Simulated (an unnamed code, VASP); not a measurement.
## Si in two plane-wave programs

Wanted: the spread between two codes on one cell, functional and k mesh. Of the first pair: The cell is taken from a series of runs on this material, whose earlier steps may have relaxed, scaled, displaced or heated it; both programs get it as it stands.

Method: plane waves, with VASP 6.6.1 beside it; PBE, in the unnamed code.

## 1. Starting point

The cell holds 36 atoms: 36 Si. Cell: a = 9.030 Å, b = 9.030 Å, c = 9.030 Å, α = 90.0°, β = 90.0°, γ = 90.0°. Kind glass; density_g_cm3 2.28; melt_temperature_k 2800; route random start, relaxed, short melt, two cooling runs, relaxed.

## 2. VASP: single point, PBE, pair 1

A single point takes one fixed geometry, so differences don't come from the geometry; what else differs is listed under the comparison.

Lines of VASP's logs that name or quote its potential files are left out.

File INCAR:

```
SYSTEM = Si
PREC = Accurate
ENCUT = 500
EDIFF = 1E-06
NELM = 120
ISMEAR = -1
SIGMA = 0.03
LREAL = Auto
ALGO = Normal
GGA = PE
NBANDS = 100
LORBIT = 11
LWAVE = .FALSE.
LCHARG = .FALSE.
ISIF = 2
LASPH = .TRUE.
GGA_COMPAT = .FALSE.
KPAR = 4
```

File POSCAR:

```
Si
1.0
    9.0302639270      0.0000000000      0.0000000000
    0.0000000000      9.0302639270      0.0000000000
    0.0000000000      0.0000000000      9.0302639270
Si
36
Direct
    0.8134424849      0.4907631370      0.8800965025
    0.1385406921      0.5741905784      0.7132894081
    0.1088231664      0.9769855990      0.8009432163
    0.0615253319      0.3141547735      0.6553123252
    0.2447052186      0.9807915836      0.5775642136
    0.9628598988      0.4960789313      0.3013829168
    0.0044597728      0.1475514279      0.1761008525
    0.4145584344      0.6148196070      0.9775757519
    0.0889030972      0.2330589060      0.9135385900
    0.6712578013      0.6395930278      0.0314562371
    0.0342826344      0.8841874221      0.1303797863
    0.4635254973      0.8942504649      0.6989486808
    0.9543800236      0.7573693842      0.3410969215
    0.8518685324      0.4145612911      0.5315112793
    0.3156406700      0.4444926307      0.5694011404
    0.8523460511      0.8604842536      0.7198860490
    0.6934062215      0.8260281635      0.3468294609
    0.1227410250      0.1723676655      0.4280554727
    0.6467152955      0.2398016629      0.5215307226
    0.2138811593      0.3975691924      0.3257537892
    0.5059239326      0.3270962239      0.7275270387
    0.7021547193      0.5713553239      0.2763485027
    0.0659757080      0.7850615141      0.5757249145
    0.4739229486      0.6172538878      0.7150681843
    0.7424704718      0.6155660004      0.6645323266
    0.2357172735      0.8156413700      0.9797709290
    0.7457642058      0.2408754300      0.8689974852
    0.8216461090      0.8468806991      0.9811676391
    0.3547934247      0.2188459850      0.9184872536
    0.6747211988      0.9765695710      0.5661627313
    0.4410958502      0.9772763831      0.9540730054
    0.3769932348      0.3902528289      0.1196722832
    0.7483287135      0.2050258900      0.1313256765
    0.0642425786      0.5073551403      0.9582009033
    0.6442853667      0.9688863407      0.1234787267
    0.5833104728      0.3401685523      0.2828198054
```

File KPOINTS:

```
Automatic mesh
0
Gamma
2 2 2
0 0 0
```

PAW data sets: Si (PBE family, release 64).

Launch:

```bash
> mpirun -np 4 vasp_std
```

Numbers of over 12 decimals in the logs are rounded to 6 here.

What it wrote:

```text
[banner, memory and clock lines left out]
running    4 mpi-ranks, on    1 nodes
[...]
LDA part: xc-table for (Slater+PW92), standard interpolation
 POSCAR, INCAR and KPOINTS ok, starting setup
[...]
entering main loop
       N       E                     dE             d eps       ncg     rms          rms(c)
DAV:   1     0.361365492867E+03    0.36137E+03   -0.53288E+04  1600   0.115E+03
DAV:   2    -0.148750416007E+03   -0.51012E+03   -0.47956E+03  1904   0.174E+02
DAV:   3    -0.184637889840E+03   -0.35887E+02   -0.34686E+02  2016   0.399E+01
DAV:   4    -0.185735667004E+03   -0.10978E+01   -0.10857E+01  2096   0.816E+00
[...]
DAV:  15    -0.182508043455E+03   -0.91723E-05   -0.84046E-06  1744   0.713E-03    0.329E-03
DAV:  16    -0.182508045462E+03   -0.20075E-05   -0.17993E-06  1624   0.324E-03    0.183E-03
DAV:  17    -0.182508045742E+03   -0.27984E-06   -0.26664E-07  1136   0.154E-03
   1 F= -.18250805E+03 E0= -.18249275E+03  d E =-.305851E-01
```

OUTCAR, selected parts (step 2):

```text
  Total       -3.5780018     -3.9193849    -10.0501090      2.1406183      5.6972234     -1.7184221
  in kB       -7.7848421     -8.5276068    -21.8665377      4.6574531     12.3957413     -3.7388590
  external PRESSURE =     -12.7263289 kB  Pullay stress =       0.0000000 kB

 POSITION                                       TOTAL-FORCE (eV/Angst)
 -----------------------------------------------------------------------------------
      7.34560      4.43172      7.94750         0.003710      0.001356     -0.012543
      1.25106      5.18509      6.44119        -0.031033     -0.007900     -0.002059
      0.98270      8.82244      7.23273         0.002515     -0.001432      0.011764
      0.55559      2.83690      5.91764         0.006610      0.012368     -0.012735
      2.20975      8.85681      5.21556         0.022718     -0.016414      0.012041
      8.69488      4.47972      2.72157         0.005615     -0.005143     -0.010267
      0.04027      1.33243      1.59024        -0.001733     -0.008558      0.014791
      3.74357      5.55198      8.82777        -0.009422     -0.009564     -0.017163
      0.80282      2.10458      8.24949         0.019731      0.001143      0.004515
      6.06164      5.77569      0.28406         0.004666      0.018528      0.003951
      0.30958      7.98445      1.17736         0.003569      0.008632      0.004954
      4.18576      8.07532      6.31169        -0.005043     -0.012164     -0.019597
      8.61830      6.83925      3.08020        -0.000466      0.008990      0.008683
      7.69260      3.74360      4.79969         0.026309     -0.011501      0.010749
[...]
-----------------------------------------------------------------------------------
    total drift:                                0.018596      0.001635      0.007694

  FREE ENERGIE OF THE ION-ELECTRON SYSTEM (eV)
  ---------------------------------------------------
  free  energy   TOTEN  =      -182.5080457422 eV

  energy  without entropy=     -182.4774606399  energy(sigma->0) =     -182.49275319

[... 3 further parts left out ...]
[key lines of the parts left out:]
E-fermi :   5.7547
```

The run ends at a pressure of -1.27 GPa, with forces up to 0.046 eV/Å.

## 3. The unnamed code: single point, PBE, pair 1

The unnamed code runs on its PAW soft_1 files.

The same cell, functional, mesh and smearing now go to the unnamed code, which takes its cutoff from its data sets.

File input.yaml:

```yaml
crystal:
  lattice:
    - [9.030263927, 0.0, 0.0]
    - [0.0, 9.030263927, 0.0]
    - [0.0, 0.0, 9.030263927]
  atoms:
    - { symbol: Si, position: [-0.1865575151, 0.490763137, 0.8800965025] }
    - { symbol: Si, position: [0.1385406921, -0.4258094216, 0.7132894081] }
    - { symbol: Si, position: [0.1088231664, 0.976985599, 0.8009432163] }
    - { symbol: Si, position: [0.0615253319, 0.3141547735, 0.6553123252] }
    - { symbol: Si, position: [0.2447052186, -0.0192084164, 0.5775642136] }
    - { symbol: Si, position: [0.9628598988, 0.4960789313, -0.6986170832] }
    - { symbol: Si, position: [1.0044597728, 0.1475514279, 0.1761008525] }
    - { symbol: Si, position: [0.4145584344, 0.614819607, -0.0224242481] }
    - { symbol: Si, position: [0.0889030972, 0.233058906, 0.91353859] }
    - { symbol: Si, position: [0.6712578013, 0.6395930278, 0.0314562371] }
    - { symbol: Si, position: [0.0342826344, 0.8841874221, 1.1303797863] }
    - { symbol: Si, position: [0.4635254973, 0.8942504649, 0.6989486808] }
    - { symbol: Si, position: [0.9543800236, 0.7573693842, 0.3410969215] }
    - { symbol: Si, position: [-0.1481314676, 1.4145612911, 0.5315112793] }
    - { symbol: Si, position: [0.31564067, 1.4444926307, 0.5694011404] }
    - { symbol: Si, position: [0.8523460511, 0.8604842536, 0.719886049] }
    - { symbol: Si, position: [0.6934062215, 0.8260281635, 1.3468294609] }
    - { symbol: Si, position: [0.122741025, 0.1723676655, 0.4280554727] }
    - { symbol: Si, position: [-0.3532847045, 1.2398016629, 0.5215307226] }
    - { symbol: Si, position: [1.2138811593, 0.3975691924, 0.3257537892] }
    - { symbol: Si, position: [0.5059239326, 0.3270962239, 0.7275270387] }
    - { symbol: Si, position: [0.7021547193, 0.5713553239, 0.2763485027] }
    - { symbol: Si, position: [1.065975708, 0.7850615141, 0.5757249145] }
    - { symbol: Si, position: [0.4739229486, 0.6172538878, 0.7150681843] }
    - { symbol: Si, position: [0.7424704718, 0.6155660004, 1.6645323266] }
    - { symbol: Si, position: [0.2357172735, 0.81564137, -0.020229071] }
    - { symbol: Si, position: [0.7457642058, 0.24087543, 0.8689974852] }
    - { symbol: Si, position: [-0.178353891, 0.8468806991, 0.9811676391] }
    - { symbol: Si, position: [0.3547934247, 0.218845985, -0.0815127464] }
    - { symbol: Si, position: [-0.3252788012, 0.976569571, 0.5661627313] }
    - { symbol: Si, position: [0.4410958502, 0.9772763831, 0.9540730054] }
    - { symbol: Si, position: [0.3769932348, 0.3902528289, 0.1196722832] }
    - { symbol: Si, position: [0.7483287135, 0.20502589, 1.1313256765] }
    - { symbol: Si, position: [0.0642425786, 0.5073551403, 0.9582009033] }
    - { symbol: Si, position: [0.6442853667, -0.0311136593, 0.1234787267] }
    - { symbol: Si, position: [0.5833104728, 0.3401685523, 0.2828198054] }
kpoints:
  mp_grid: { grid: [2, 2, 2] }
scf:
  occupations: { method: fermi_dirac, width: 0.03 }
  n_extra_bands: 36
hamiltonian:
  xc: pbe
  pseudopotentials: { kind: paw, paw: { folder: soft_1 } }
output:
  forces: true
  stress: true
  dos:
    projected:
      site_lists:
        Si: [0, 1, 2, 3, 4, 5, 6, 7, 8, 9, 10, 11, 12, 13, 14, 15, 16, 17, 18, 19, 20, 21, 22, 23, 24, 25, 26, 27, 28, 29, 30, 31, 32, 33, 34, 35]
    de: 0.05
    e_range: [-30, 12]
    method: { smearing: { sigma: 0.15, scheme: gaussian } }
  write_density: true
  write_potential: true
  elf: true
  volumetric_format: npy
```

Launch:

```bash
> dft run input.yaml --threads 8 --pin off --max-ram 23552MiB --backend cpu --events-out ev --progress --plain --runs-dir out
```

What it wrote:

```text
scf.n_extra_bands = 36 over 72 filled bands (N_el = 144.0): the run solves 108 bands
Engine: dft, aarch64-unknown-linux-gnu
Pseudopotentials: kind: paw
Pseudopotential: Si, paw, valence charge 4, recommended cutoff 420 eV (normal), soft_1/Si.paw
Functional definition: PBE
  parameter kappa = 0.804
  parameter beta = 0.066725
  exchange = pbe_x(kappa = kappa, mu = beta*pi^2/3)
  correlation = pbe_c(beta = beta)
Crystal: 36 atoms, lattice volume = 736.379 Å³
Basis set: ecut = 420 eV, 14363 PW (Γ), exchange–correlation on 128×128×128 points (8 copies of the dense FFT grid, shifted against one another)
Bands: 108, of which v1, the nominal top of the filled ones, is band 72 counted from 1 (71 counted from 0)
Symmetry: 1 space group operations
Space group: P1 (ITA 1), of the structure as read, at distance tolerance 9.0e-5 Å
k-points: 8
Non-local potential: Si, projectors of the file, l = 0: 2, l = 1: 2, l = 2: 1
PAW form: soft (Blöchl's): semilocal exchange-correlation on the pseudo side does not see the compensation charge
PAW one-centre angular grid: Si, 110 points (default); XC on 64 Gauss nodes
Initial density: superposition of atomic densities (chi_scale 0.1, normalization cell)
Initial wavefunctions: pseudopotential atomic-orbital guess
Functional: x = pbe(κ = 0.804, μ = 0.219515), c = pbe(β = 0.066725)
SCF iter   1: F=—  HF=-22879.671888 eV  |F-HF|=—  |Δ(HF+E_count)|=         —  Δρ=3.92e-2  dr2=1.44e1  ethr=3.10e-3  ⟨swp⟩=7.6  Hψ=4638  notcnv=0  defer=82
preconditioner: auto → Kerker (q_TF=auto, 2.079 Å⁻¹)  [metal: Δε(μ)=0.006 eV  Ē_g=7.567 eV  σ=0.030 eV  W_gap=0.05  n_scr=92 (ndim 8)  ℏωp=16.4 eV  f_vac=0.007  D(μ)=12.88/eV (n_scr^D=80)]
SCF iter   2: F=—  HF=-22877.697467 eV  |F-HF|=—  |Δ(HF+E_count)|=    1.97e0  Δρ=2.36e-2  dr2=5.89e0  ethr=3.10e-3  ⟨swp⟩=1.0  Hψ=1000  notcnv=0  defer=138
SCF iter   3: F=—  HF=-22876.444892 eV  |F-HF|=—  |Δ(HF+E_count)|=    1.25e0  Δρ=3.34e-3  dr2=3.08e-1  ethr=3.10e-3  ⟨swp⟩=3.1  Hψ=1267  notcnv=0  defer=138
SCF iter   4: F=—  HF=-22876.442289 eV  |F-HF|=—  |Δ(HF+E_count)|=   2.60e-3  Δρ=1.32e-3  dr2=1.04e-1  ethr=2.14e-4  ⟨swp⟩=3.1  Hψ=1171  notcnv=0  defer=213
SCF iter   5: F=—  HF=-22876.441154 eV  |F-HF|=—  |Δ(HF+E_count)|=   1.14e-3  Δρ=6.73e-4  dr2=1.63e-2  ethr=7.22e-5  ⟨swp⟩=2.6  Hψ=1093  notcnv=0  defer=213
SCF iter   6: F=—  HF=-22876.449815 eV  |F-HF|=—  |Δ(HF+E_count)|=   8.66e-3  Δρ=2.57e-4  dr2=2.14e-3  ethr=1.13e-5  ⟨swp⟩=2.1  Hψ=1123  notcnv=0  defer=213
SCF iter   7: F=—  HF=-22876.452359 eV  |F-HF|=—  |Δ(HF+E_count)|=   2.54e-3  Δρ=9.86e-5  dr2=2.97e-4  ethr=1.49e-6  ⟨swp⟩=2.0  Hψ=1174  notcnv=0  defer=213
SCF iter   8: F=—  HF=-22876.452670 eV  |F-HF|=—  |Δ(HF+E_count)|=   3.10e-4  Δρ=3.49e-5  dr2=3.50e-5  ethr=2.07e-7  ⟨swp⟩=2.0  Hψ=1229  notcnv=0  defer=213
SCF iter   9: F=—  HF=-22876.452987 eV  |F-HF|=—  |Δ(HF+E_count)|=   3.17e-4  Δρ=1.22e-5  dr2=3.67e-6  ethr=2.43e-8  ⟨swp⟩=2.0  Hψ=1320  notcnv=0  defer=213
SCF iter  10: F=—  HF=-22876.452990 eV  |F-HF|=—  |Δ(HF+E_count)|=   2.91e-6  Δρ=4.14e-6  dr2=4.06e-7  ethr=2.55e-9  ⟨swp⟩=2.0  Hψ=1187  notcnv=0  defer=213
SCF iter  11: F=-22876.452990 eV  HF=-22876.452990 eV  |F-HF|=3.81e-8  |Δ(HF+E_count)|=   4.03e-7  Δρ=1.61e-6  dr2=7.72e-8  ethr=6.94e-11  ⟨swp⟩=23.2  Hψ=9051  notcnv=0
SCF 1 converged in 11 iterations: F = -22876.452990 eV  dr2 = 7.72e-8
  greatest PAW one-centre occupation: 0.679 electrons in one spin orbital (limit 2), on the Si atom at site 26 (counted from 0), in its partial waves of l = 0
SCF converged after 11 iterations
Free energy (F): -22876.452990 eV
Harris-Foulkes:  -22876.452990 eV  (|F-HF|=3.81e-8)
Internal energy: -22876.422340 eV  (E = F + TS)
E sigma→0 (E₀):  -22876.437665 eV
Entropy (-TS):   -0.030651 eV (-0.851 meV/atom)
Fermi energy:    6.138812 eV
--- Per-component energies (eV) ---
  E_band       = 149.307381
  E_kinetic    = 1437.698848
  E_local      = -1273.222009  (includes V_loc(G=0)·N_el)
  E_nonlocal   = 810.303279
  E_hartree    = 464.426116
  E_xc         = -2022.368310
  E_vxc        = -1705.247560  (∫ρ·V_xc dr)
  E_paw        = -18407.470007  (= ΣΔE_a)
  E_vpaw       = -49.078560  (= ΣTr[D̂ρ^β])
  E_aug_tail   = 0.001402  (compensation charges beyond the density's cutoff)
  E_ewald      = -3885.791658
  E_smearing   = -0.030651  (= −TS)
  E_closure    = 0.000000  (closes the sum)
  Σ components = -22876.452990   (vs F -22876.452990, Δ=0.00e0)
--- Forces (eV/Å), atoms counted from 1 ---
  atom   1  Si     0.00609077    -0.00179601    -0.01215507
  atom   2  Si    -0.03129917    -0.00969123     0.00180115
  atom   3  Si     0.00198830     0.00144504     0.01672051
  atom   4  Si     0.00656410     0.00944827    -0.00747677
  atom   5  Si     0.02662662    -0.01225887     0.00850229
  atom   6  Si     0.00599997    -0.00502176    -0.01465342
  atom   7  Si     0.00042006    -0.00914733     0.01442299
  atom   8  Si    -0.01318497    -0.01225360    -0.01704530
  atom   9  Si     0.01412356    -0.00022823     0.00632699
  atom  10  Si     0.00288725     0.02223992    -0.00198502
  atom  11  Si     0.00360061     0.01457248     0.00426550
  atom  12  Si    -0.00613789    -0.01426450    -0.01670357
  atom  13  Si    -0.00190226     0.01122703     0.01227586
  atom  14  Si     0.02561518    -0.01263425     0.00504872
  atom  15  Si     0.01005485     0.00828452     0.02660309
  atom  16  Si     0.00575819     0.03194996     0.02978754
  atom  17  Si    -0.00028935    -0.00065120    -0.00366771
  atom  18  Si     0.00247573     0.00649735    -0.03822779
  atom  19  Si    -0.00118067     0.00309508     0.00383174
  atom  20  Si     0.00537915    -0.00570283     0.01314373
  atom  21  Si    -0.01383747     0.03556200    -0.01464197
  atom  22  Si    -0.00799340    -0.00470653     0.01266140
  atom  23  Si     0.00760116    -0.00676030    -0.01738535
  atom  24  Si    -0.00215089    -0.03652106    -0.00577474
[...]
atom  29  Si    -0.00315666     0.01773742     0.00086809
  atom  30  Si    -0.00885665    -0.00366253     0.00192738
  atom  31  Si    -0.01616585     0.00332594     0.00753573
  atom  32  Si    -0.01310644    -0.01138750     0.00292620
  atom  33  Si     0.00400613    -0.00088602     0.00896751
  atom  34  Si    -0.00219301    -0.00875551     0.00408680
  atom  35  Si     0.00215588    -0.00237869    -0.00076566
  atom  36  Si     0.01969820     0.00753256     0.00030439
  max |Σ_I F_I| component: 6.66e-5 eV/Å
--- Stress (GPa, compression-positive) ---
       -0.720668       0.464611      -0.373236
        0.464611      -0.805060       1.237397
       -0.373236       1.237397      -2.129988
  P = ⅓ Tr σ = -1.2186 GPa (-12.186 kbar)
--- Band table (eV; the first three rows and the last of 8) ---
  k-point 0: bands = [... 68 lower, 5.0367, 5.2537, 5.3891, 5.8064, 6.0361, 6.4695, 6.7831, 7.0712, ... 32 higher]
  k-point 1: bands = [... 68 lower, 5.4985, 5.6764, 5.7864, 5.9860, 6.1281, 6.3882, 6.5988, 6.7522, ... 32 higher]
  k-point 2: bands = [... 68 lower, 5.4374, 5.5232, 5.6462, 6.2085, 6.3224, 6.5268, 6.6591, 6.9050, ... 32 higher]
  k-point 7: bands = [... 68 lower, 5.5749, 5.6503, 5.8710, 6.1459, 6.3705, 6.5147, 6.8535, 6.9408, ... 32 higher]
```

Wall time 15 s (8 threads of Arm Neoverse V1, shared host); peak memory 3 GiB.

## 4. Differences

Known differences besides the potentials themselves: the cutoff is 420 eV in the unnamed code and 500 eV in VASP (PREC = Accurate, projectors in real space). Total energies have different zeros and are not compared.

Compared:

| quantity | unnamed code | VASP | difference |
| --- | --- | --- | --- |
| pressure (GPa) | -1.22 | -1.27 | +0.05 |

The largest component of a force difference here is 6 meV/Å.

[end of part 1 of 2]

[Lines on the potential files, build, host, timing and source positions are cut from VASP's logs without a mark.]

[Logs are printed without paths, hosts, clocks, repeated set-up lines and the standing remarks that a program may print on its own settings, such as how far it seeks lower states.]

[Hosts, paths, dates, database ids (printed as entryN), source tags and the programs' standing remarks are cut or masked in the printed files.]

[VASP runs that did not converge can be left out without a line of their own.]
